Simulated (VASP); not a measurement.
Method: PBE GGA, VASP's PBE PAW potentials (set 64) (plane waves; VASP).

A VASP calculation is set up with these files.

### INCAR
```
! general
SYSTEM  = PbO
PREC    = Accurate
ENCUT   = 620
LREAL   = .False.
LASPH   = .True.

! electronic loop
EDIFF   = 1E-6
NELM    = 100
ALGO    = Normal
LMAXMIX = 4

! smearing
ISMEAR  = 1
SIGMA   = 0.1

! functional
GGA     = PE

! ions
IBRION  = 2
NSW     = 40
ISIF    = 3
EDIFFG  = -0.02
PSTRESS = 450

! output
LWAVE   = .False.
LCHARG  = .False.
```

POSCAR:
```
PbO
1
    4.0014420911     0.0000000000     0.0000000000
    0.0000000000     4.0014420911     0.0000000000
    0.0000000000     0.0000000000     3.2740060012
Pb O
2 2
Direct
  0.5000000000   0.0000000000   0.6668022973
  0.0000000000   0.5000000000   0.3331977027
  0.5000000000   0.5000000000   1.0000000000
  1.0000000000   0.0000000000   1.0000000000
```

File KPOINTS:
```
Automatic
0
gamma
 8 8 9
0 0 0
```

POTCAR, in this order: Pb_d O (PBE.64 set). Program: vasp_std.

**Question.** Predict the energy per atom (σ→0).

**Answer.** 
```
Quantity                        Value
---------------------  --------------
energy per atom (σ→0)  -4694 meV/atom
```

### OSZICAR
```
...
   1 F= -.40605307E+01 E0= -.40606518E+01  d E =-.406053E+01
       N       E                     dE             d eps       ncg     rms          rms(c)
DAV:   1    -0.187743625808E+02    0.97836E-02   -0.28851E-02  5432   0.179E+00    0.124E-01
DAV:   2    -0.187740406040E+02    0.32198E-03   -0.98682E-04  4800   0.429E-01    0.569E-02
DAV:   3    -0.187739524974E+02    0.88107E-04   -0.15227E-04  5312   0.248E-01    0.221E-02
DAV:   4    -0.187739422822E+02    0.10215E-04   -0.45097E-05  5576   0.801E-02    0.560E-03
DAV:   5    -0.187739429183E+02   -0.63609E-06   -0.54917E-06  4016   0.354E-02
   2 F= -.40606146E+01 E0= -.40607361E+01  d E =-.838682E-04
```

The compound is PbO in the litharge structure. This run relaxes it under an external pressure of 45 GPa. Symmetry was kept, so distortions that lower it aren't found.
